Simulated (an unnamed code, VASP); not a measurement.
# Cross-check of TiPd (Pd-Ti stack, (111) layers) between VASP and the unnamed code, part 2 of 2

Aim: how closely do two programs agree when they are given the same cell, functional and k mesh? The cell is taken from a series of runs on this material, whose earlier steps may have relaxed, scaled, displaced or heated it; both programs get it as it stands.

VASP 6.6.1 and the unnamed code.

So far: The starting structure; VASP: zone-centre phonons, LDA.

## Step 3: unnamed code: zone-centre phonons, LDA

Level of this step: the unnamed code beside VASP: Kohn-Sham DFT, plane waves, LDA (unnamed code).

The unnamed code runs on its PAW soft_1 files.

The same cell, functional (in two slightly different forms), mesh and smearing now go to the unnamed code, which takes its cutoff from its data sets.

input.yaml

```yaml
crystal:
  lattice:
    - [2.7277421402, 2.6942e-06, 0.0]
    - [-1.3638734034, 2.3622926412, 0.0]
    - [0.0, 0.0, 28.5726751719]
  atoms:
    - { symbol: Pd, position: [0.0, 0.0, 0.1979891089] }
    - { symbol: Ti, position: [0.3333333333, 0.6666666667, 0.2705123499] }
  periodic: [true, true, false]
kpoints:
  mp_grid: { grid: [6, 6, 1] }
hamiltonian:
  xc: lda
  pseudopotentials: { kind: paw, paw: { folder: soft_1 }, xc_functional: pbe }
scf:
  occupations: { method: methfessel_paxton, width: 0.2 }
output:
  eigenvalues: true
phonons:
  method: dfpt
  qmesh: [2, 2, 1]
  temperatures: { t_max: 1000, t_step: 50 }
  qpath:
    path:
      - [0.0, 0.0, 0.0]
      - [0.5, 0.0, 0.0]
      - [0.33333333, 0.33333333, 0.0]
      - [0.0, 0.0, 0.0]
    npoints: 10
```

On the command line:

```console
$ dft run input.yaml --threads 4 --pin off --max-ram 12288MiB --backend cpu --events-out ev --progress --plain --runs-dir out
```

Numbers of over 12 decimals in the logs are rounded to 6 here.

The program printed:

```text
Engine: dft, aarch64-unknown-linux-gnu
Pseudopotentials: kind: paw
Pseudopotential: Pd, paw, valence charge 18, recommended cutoff 420 eV (normal), soft_1/Pd.paw
Pseudopotential: Ti, paw, valence charge 12, recommended cutoff 420 eV (normal), soft_1/Ti.paw
Functional definition: SPW92
  exchange = slater_x
  correlation = pw_c
Crystal: 2 atoms, lattice volume = 184.115 Å³
Basis set: ecut = 420 eV, 3629 PW (Γ), exchange–correlation on 40×40×384 points (8 copies of the dense FFT grid, shifted against one another)
Bands: 19, of which v1, the nominal top of the filled ones, is band 15 counted from 1 (14 counted from 0)
Symmetry: 6 space group operations
k-points: 7 of 36 (time reversal used)
Non-local potential: Pd, projectors of the file, l = 0: 2, l = 1: 2, l = 2: 2, l = 3: 1
Non-local potential: Ti, projectors of the file, l = 0: 3, l = 1: 2, l = 2: 3, l = 3: 1
PAW form: soft (Blöchl's): semilocal exchange-correlation on the pseudo side does not see the compensation charge
PAW frozen core: Pd, regenerated for the run's functional, and the local potential with it (the file was generated under x = pbe(κ = 0.804, μ = 0.219515), c = pbe(β = 0.066725))
PAW frozen core: Ti, regenerated for the run's functional, and the local potential with it (the file was generated under x = pbe(κ = 0.804, μ = 0.219515), c = pbe(β = 0.066725))
PAW one-centre angular grid: Pd, 590 points (default); XC on 64 Gauss nodes
PAW one-centre angular grid: Ti, 590 points (default); XC on 64 Gauss nodes
Initial density: superposition of atomic densities (neutral atoms: chi_scale 0, normalization atom)
Initial wavefunctions: pseudopotential atomic-orbital guess
Functional: x = slater, c = lda
SCF iter   1: F=—  HF=-9305.202524 eV  |F-HF|=—  |Δ(HF+E_count)|=         —  Δρ=2.04e-1  dr2=3.97e2  ethr=3.10e-3  ⟨swp⟩=11.4  Hψ=1077  notcnv=0
preconditioner: auto → LDOS  [insulator: Δε(μ)=0.129 eV  Ē_g=3.886 eV  σ=0.200 eV  W_gap=0.51  n_scr=18 (ndim 8)  ℏωp=10.2 eV  f_vac=0.766  D(μ)=5.72/eV (n_scr^D=20)  ε∞_Penn≈7.9  β→1.0]
SCF iter   2: F=—  HF=-9299.597978 eV  |F-HF|=—  |Δ(HF+E_count)|=    5.60e0  S|Δr|=    0.00e0  Δρ=1.19e-1  dr2=2.84e1  ethr=3.10e-3  ⟨swp⟩=5.4  Hψ=513  notcnv=0
SCF iter   3: F=—  HF=-9294.333982 eV  |F-HF|=—  |Δ(HF+E_count)|=    5.26e0  S|Δr|=    0.00e0  Δρ=3.54e-2  dr2=6.88e0  ethr=3.10e-3  ⟨swp⟩=5.0  Hψ=469  notcnv=0  defer=1
SCF iter   4: F=—  HF=-9294.070952 eV  |F-HF|=—  |Δ(HF+E_count)|=   2.63e-1  S|Δr|=    0.00e0  Δρ=1.58e-2  dr2=1.21e0  ethr=3.10e-3  ⟨swp⟩=11.1  Hψ=1509  notcnv=0  defer=1
automatic band count: the SCF goes on with 23 bands, as 19 were too few: they end inside the smearing window of the response
SCF iter   5: F=—  HF=-9294.036319 eV  |F-HF|=—  |Δ(HF+E_count)|=   3.46e-2  S|Δr|=    0.00e0  Δρ=6.42e-3  dr2=4.19e-1  ethr=3.10e-3  ⟨swp⟩=1.7  Hψ=233  notcnv=0  defer=15
SCF iter   6: F=—  HF=-9294.022976 eV  |F-HF|=—  |Δ(HF+E_count)|=   1.33e-2  S|Δr|=    0.00e0  Δρ=2.21e-3  dr2=6.05e-2  ethr=1.40e-3  ⟨swp⟩=1.4  Hψ=165  notcnv=0  defer=15
SCF iter   7: F=—  HF=-9294.019968 eV  |F-HF|=—  |Δ(HF+E_count)|=   3.01e-3  S|Δr|=    0.00e0  Δρ=9.67e-4  dr2=6.97e-3  ethr=2.02e-4  ⟨swp⟩=1.7  Hψ=194  notcnv=0  defer=15
SCF iter   8: F=—  HF=-9294.019937 eV  |F-HF|=—  |Δ(HF+E_count)|=   3.03e-5  S|Δr|=    0.00e0  Δρ=4.37e-4  dr2=1.42e-3  ethr=2.32e-5  ⟨swp⟩=3.1  Hψ=262  notcnv=0  defer=17
SCF iter   9: F=—  HF=-9294.019968 eV  |F-HF|=—  |Δ(HF+E_count)|=   3.04e-5  S|Δr|=    0.00e0  Δρ=2.70e-4  dr2=1.50e-4  ethr=4.74e-6  ⟨swp⟩=2.4  Hψ=213  notcnv=0  defer=17
SCF iter  10: F=—  HF=-9294.019973 eV  |F-HF|=—  |Δ(HF+E_count)|=   4.88e-6  S|Δr|=    0.00e0  Δρ=1.19e-4  dr2=2.42e-5  ethr=4.99e-7  ⟨swp⟩=3.1  Hψ=264  notcnv=0  defer=17
SCF iter  11: F=—  HF=-9294.020006 eV  |F-HF|=—  |Δ(HF+E_count)|=   3.36e-5  S|Δr|=    0.00e0  Δρ=6.83e-5  dr2=7.58e-6  ethr=8.06e-8  ⟨swp⟩=3.4  Hψ=308  notcnv=0  defer=17
SCF iter  12: F=—  HF=-9294.020014 eV  |F-HF|=—  |Δ(HF+E_count)|=   7.36e-6  S|Δr|=    0.00e0  Δρ=3.36e-5  dr2=3.24e-6  ethr=2.53e-8  ⟨swp⟩=3.4  Hψ=267  notcnv=0  defer=17
SCF iter  13: F=—  HF=-9294.020073 eV  |F-HF|=—  |Δ(HF+E_count)|=   5.95e-5  S|Δr|=    0.00e0  Δρ=1.41e-5  dr2=5.38e-7  ethr=1.08e-8  ⟨swp⟩=2.4  Hψ=221  notcnv=0  defer=17
SCF iter  14: F=—  HF=-9294.020074 eV  |F-HF|=—  |Δ(HF+E_count)|=   4.97e-7  S|Δr|=    0.00e0  Δρ=7.08e-6  dr2=7.06e-8  ethr=1.79e-9  ⟨swp⟩=2.6  Hψ=238  notcnv=0  defer=17
SCF iter  15: F=—  HF=-9294.020074 eV  |F-HF|=—  |Δ(HF+E_count)|=   2.59e-7  S|Δr|=    0.00e0  Δρ=3.21e-6  dr2=2.15e-8  ethr=2.35e-10  ⟨swp⟩=3.3  Hψ=248  notcnv=0  defer=17
SCF iter  16: F=—  HF=-9294.020074 eV  |F-HF|=—  |Δ(HF+E_count)|=   6.81e-8  S|Δr|=    0.00e0  Δρ=1.19e-6  dr2=2.49e-9  ethr=7.15e-11  ⟨swp⟩=3.0  Hψ=254  notcnv=0  defer=17
SCF iter  17: F=—  HF=-9294.020074 eV  |F-HF|=—  |Δ(HF+E_count)|=   1.22e-8  S|Δr|=    0.00e0  Δρ=4.35e-7  dr2=2.72e-10  ethr=8.30e-12  ⟨swp⟩=3.9  Hψ=259  notcnv=0  defer=17
SCF iter  18: F=—  HF=-9294.020074 eV  |F-HF|=—  |Δ(HF+E_count)|=   2.30e-9  S|Δr|=    0.00e0  Δρ=2.13e-7  dr2=7.73e-11  ethr=1.00e-12  ⟨swp⟩=3.6  Hψ=297  notcnv=0  defer=17
SCF iter  19: F=—  HF=-9294.020074 eV  |F-HF|=—  |Δ(HF+E_count)|=   1.42e-9  S|Δr|=    0.00e0  Δρ=9.51e-8  dr2=1.65e-11  ethr=1.00e-12  ⟨swp⟩=1.9  Hψ=193  notcnv=0  defer=17
SCF iter  20: F=-9294.020074 eV  HF=-9294.020074 eV  |F-HF|=4.73e-10  |Δ(HF+E_count)|=  4.02e-10  S|Δr|=    0.00e0  Δρ=4.53e-8  dr2=2.58e-12  ethr=1.00e-12  ⟨swp⟩=22.6  Hψ=1348  notcnv=0
SCF 1 converged in 20 iterations: F = -9294.020074 eV  dr2 = 2.58e-12
  greatest PAW one-centre occupation: 0.999 electrons in one spin orbital (limit 2), on the Pd atom at site 0 (counted from 0), in its partial waves of l = 0
phonons: the bands overlap, so this run is a metal and interpolates without the dipole-dipole term. If the crystal is really an insulator or semiconductor, its LO-TO splitting is missing
NSCF: frozen V_eff on 7 k-points
NSCF: frozen V_eff on 20 k-points
DFPT response loops at q = (0, 0, 0) (fractional): preconditioner auto → none (partly filled bands, converged f_vac=0.773); β = 0.50; Broyden in place of MSR1
NSCF: frozen V_eff on 40 k-points
DFPT response loops at q = (0, -0.5, 0) (fractional): mixed as the last ones told, above
SCF converged after 20 iterations
Stability not checked: this state was not tested for a lower state beside it, because cold or Methfessel-Paxton smearing, or corrected tetrahedra, fill the levels in a way that the test cannot read (fill_not_monotonic; see scf.lower_state_search)
Free energy (F): -9294.020074 eV
Harris-Foulkes:  -9294.020074 eV  (|F-HF|=4.73e-10)
Internal energy: -9293.978154 eV  (E = F + TS)
E sigma→0 (E₀):  -9294.009594 eV
Entropy (-TS):   -0.041920 eV (-20.960 meV/atom)
Fermi energy:    -4.705058 eV
--- Per-component energies (eV) ---
  E_band       = -956.343180
  E_kinetic    = 734.376555
  E_local      = -77134.492798  (includes V_loc(G=0)·N_el)
  E_nonlocal   = 441.511406
  E_hartree    = 37964.269324
  E_xc         = -253.035737
  E_vxc        = -320.184785  (∫ρ·V_xc dr)
  E_paw        = -4678.101360  (= ΣΔE_a)
  E_vpaw       = -606.092352  (= ΣTr[D̂ρ^β])
  E_aug_tail   = 0.000118  (compensation charges beyond the density's cutoff)
  E_ewald      = 33630.487653
  E_core_change = 1.006685  (= ΣΔE_core)
  E_smearing   = -0.041920  (= −TS)
  E_closure    = 0.000000  (closes the sum)
  Σ components = -9294.020074   (vs F -9294.020074, Δ=0.00e0)
--- Band table (eV; the first three rows and the last of 7) ---
  k-point 0: bands = [... 11 lower, -7.7186, -6.6636, -6.3748, -6.3748, -5.0113, -3.7843, -3.5660, -3.5660, ... 4 higher]
  k-point 1: bands = [... 11 lower, -7.3605, -7.1434, -6.4849, -6.1980, -4.6712, -4.1469, -3.2774, -2.9600, ... 4 higher]
  k-point 2: bands = [... 11 lower, -6.7862, -6.5841, -5.7569, -5.7392, -4.6947, -3.3134, -2.0854, -2.0798, ... 4 higher]
  k-point 6: bands = [... 11 lower, -7.7471, -7.7292, -4.6122, -4.5930, -3.8290, -3.5791, -2.3314, 2.5450, ... 4 higher]
  ° read free of the cell's end (the report's vacuum.weakly_bound_levels)
--- Phonons (Γ-DFPT): 4 representative perturbations + reference (Σ response iterations 24) ---
  ASR residual: 6.329e-5 → 0.000e0 eV/Å²; symmetrization residual: 1.111e-5 eV/Å²
  ASR residual per site (eV/Å²): 6.33e-5 2.58e-5
  Γ frequencies (cm⁻¹): 0.00 0.00 0.00 85.62 85.62 249.82
--- Phonons (arbitrary-q DFPT): 2 irreducible q on the 2×2×1 mesh ---
  q = [0.0000, 0.0000, 0.0000] (star 1, of the zone-centre solve; hermiticity 1.74e-6, symmetrization 7.33e-7): -0.00 -0.00 -0.00 85.62 85.62 249.82
  q = [0.0000, -0.5000, 0.0000] (star 3, 6 solved perturbations in 106 linear systems a pass and spin channel, the states on 20 of 36 k-point pairs; hermiticity 4.29e-6, symmetrization 2.14e-6): -225.58 -27.07 92.79 123.85 166.03 220.82
  sum rule: each row above includes the acoustic sum rule's correction from the zone centre's row sums; it moved no ω² by more than (0.40 cm⁻¹)²
  mesh force constants: q→R imaginary residual 2.18e-17; ASR residual 6.329e-5 → 0.000e0 eV/Å²; symmetrization residual 7.105e-15 eV/Å²
  interpolated dispersion: 31 rows × 6 modes
  density of states and harmonic sums: on the 26×26×1 q-mesh, interpolated from the force constants of a 2×2×1 supercell (no non-analytic term)
  largest difference from the sums on the solved wave vectors: F 1.76e-1 eV, S 2.23e-4 and C_V 4.91e-5 eV/K
  zero-point energy: 0.034397 eV/cell   skipped modes (ω ≤ 0): 120, of them read as no rigid motion or as one in doubt: 117 (1.704e0 modes/cell left out, lowest -225.58 cm⁻¹)   left out of the sums: 2.85e-1 of the cell's modes: C_V's classical limit lies that fraction below 3 k_B per atom; for a crystal, a wire or a layer, F and S can be off by more, and a phonons.interpolated_qmesh denser along its periods is the remedy for the sampling
```

The job ended after 27 s (4 threads of Arm Neoverse V1, shared host; peak memory 0.66 GiB).

The column dr2 measures how far the density is from self-consistency, as an energy; F and HF (Harris–Foulkes) agree once it is small.

## Step 4: Differences

Known differences besides the potentials themselves: the unnamed code cuts the interaction across the vacuum, VASP repeats the sheet without a dipole correction; VASP's run holds the zone centre alone; the data sets hold 30 valence electrons in the unnamed code (on its PAW soft_1 files) and 22 in VASP; the cutoff is 420 eV in the unnamed code and 500 eV in VASP; VASP's log shows a relativistic correction to its local exchange, the unnamed code's none. Total energies have different zeros and are not compared.

The two programs side by side:

| quantity | unnamed code | VASP | difference |
| --- | --- | --- | --- |
| optical mode 1 to 2 (cm⁻¹) | 85.6 | 86.9 | -1.43 % |
| optical mode 3 (cm⁻¹) | 249.8 | 249.3 | +0.20 % |

Modes are paired by rising frequency, not by their patterns, so a pair may set unlike modes beside each other; they are those without the splitting of longitudinal modes. Where the cell holds vacuum, a pressure given here is an average over it and none of the material.

## Step 5: Outcome

- r.m.s. difference of the optical zone-centre modes, each program's sorted by frequency (zone-centre phonons, LDA): 1.1 cm⁻¹
- difference in optical mode 1 to 2 (zone-centre phonons, LDA): -1.4 %

The r.m.s. difference of the optical zone-centre modes, each program's sorted by frequency is 1.1 cm⁻¹ (zone-centre phonons, LDA). The data sets hold unlike numbers of valence electrons (30 in the unnamed code and 22 in VASP), so part of the differences may come from the potentials. Among the rows given in per cent, the largest difference of the zone-centre phonons, LDA pair is in optical mode 1 to 2, -1.4 %. How closely two codes agree says nothing of how well the functional describes the real material.

[Lines on the potential files, build, host, timing and source positions are cut from VASP's logs without a mark.]

[Logs are printed without paths, hosts, clocks, repeated set-up lines and the standing remarks that a program may print on its own settings, such as how far it seeks lower states.]

[Hosts, paths, dates, database ids (printed as entryN), source tags and the programs' standing remarks are cut or masked in the printed files.]

[VASP runs that did not converge can be left out without a line of their own.]
